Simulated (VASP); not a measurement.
Energy against volume of TlBr (CsCl type). All values below come from LDA (Ceperley-Alder, Perdew-Zunger), VASP's LDA PAW potentials (set 64) (plane waves; VASP). Settings: 520 eV cut-off, 7×7×7 Γ-centred mesh, Gaussian smearing of 0.050 eV, potentials Tl_d Br.

```
V (Å³/atom)  E (eV/atom)
-----------  -----------
26.657          -3.26632
27.508          -3.27567
28.359          -3.27858
29.210          -3.27616
```

Problem. Fit these four points and predict the energy of the run at 30.060 Å³/atom.

Solution. A cubic in V^(−2/3), the third-order Birch-Murnaghan form, passes through the four points with V0 = 28.37 Å³/atom and B0 = 33 GPa, and gives -3.2693 eV/atom there. The run gave -3.2693 eV/atom, +0.1 meV/atom from the fit; all five points give B0 = 33 GPa.

The compound is TlBr in the CsCl type structure. It was relaxed first, which changed the volume by -11 %.
